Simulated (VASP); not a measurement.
Given:

```
CELL_PARAMETERS angstrom
      0.00000     2.86534     2.86534
      2.86534     0.00000     2.86534
      2.86534     2.86534     0.00000
ATOMIC_POSITIONS crystal
  Ba 0.00000 0.00000 0.00000
  F  0.25000 0.25000 0.25000
  F  0.75000 0.75000 0.75000
```

Computed with LDA (Ceperley-Alder, Perdew-Zunger), VASP's LDA PAW potentials (set 64) (plane waves; VASP). Settings: 620 eV cut-off, 7×7×7 Γ-centred mesh, Gaussian smearing of 0.050 eV, potentials Ba_sv F.

Energy and stress use the plane-wave basis of the starting cell.

Task: The ions, cell shape and volume at an external pressure of 30.0 GPa are relaxed. What does this cell relax into?

Result: 
```
CELL_PARAMETERS angstrom
      0.00000     2.81264     2.81264
      2.81264     0.00000     2.81264
      2.81264     2.81264     0.00000
ATOMIC_POSITIONS crystal
  Ba 0.00000 0.00000 0.00000
  F  0.25000 0.25000 0.25000
  F  0.75000 0.75000 0.75000
```
Space group Fm-3m (225), at a tolerance of 0.03 Å.

Task: How do energy and volume change from the first to the last step?

Result: The energy (σ→0) changes by +131.4 meV/atom and the volume by -5.4 %, in 4 ionic steps.

```tsv
step	E(σ→0) (eV)	max force (eV/Å)	pressure (GPa)	volume (Å³)
1	-18.1199	0.000	20.05	47.05
2	-16.7879	0.000	50.99	40.72
3	-17.7370	0.000	29.70	44.56
4	-17.7257	0.000	29.95	44.50
```

The compound is BaF2 in the fluorite structure. This run relaxes it under an external pressure of 30 GPa, where fluorite is no longer the stable phase: under pressure BaF2 transforms to the denser cotunnite and then Ni2In-type structures, which this relaxation can't reach. Symmetry was kept, so distortions that lower it aren't found.
